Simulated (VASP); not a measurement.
A 63-atom supercell of GaAs (zinc blende) holds As vacancy in charge state +2. It is relaxed twice, with the total moment held at 1 and at 3 μB. Level of theory: PBE GGA, VASP's PBE PAW potentials (set 64) (plane waves; VASP). Run with PREC = Normal, LREAL = Auto, ISYM = 0, NELECT = 249.0, EDIFF = 1E-5, 400 eV cut-off, 1×1×1 Γ-centred mesh, Gaussian smearing of 0.050 eV, potentials Ga As.

The cell is charged, with a uniform compensating background. The supercell is sampled at Γ alone, which is coarse: total energies, pressure and levels can be off, energies of defects by several tenths of an eV.

Problem. Which spin state lies lower, and by how much?

Solution. The state with 1 μB lies lower, by 0.51 eV.

In both states the hole lies largely in the host's valence band edge, which is partly filled, and the spin is spread over the cell. The difference is thus mostly the cost of lifting an electron across the small PBE gap of this cell, not a splitting between spins localised on the vacancy.
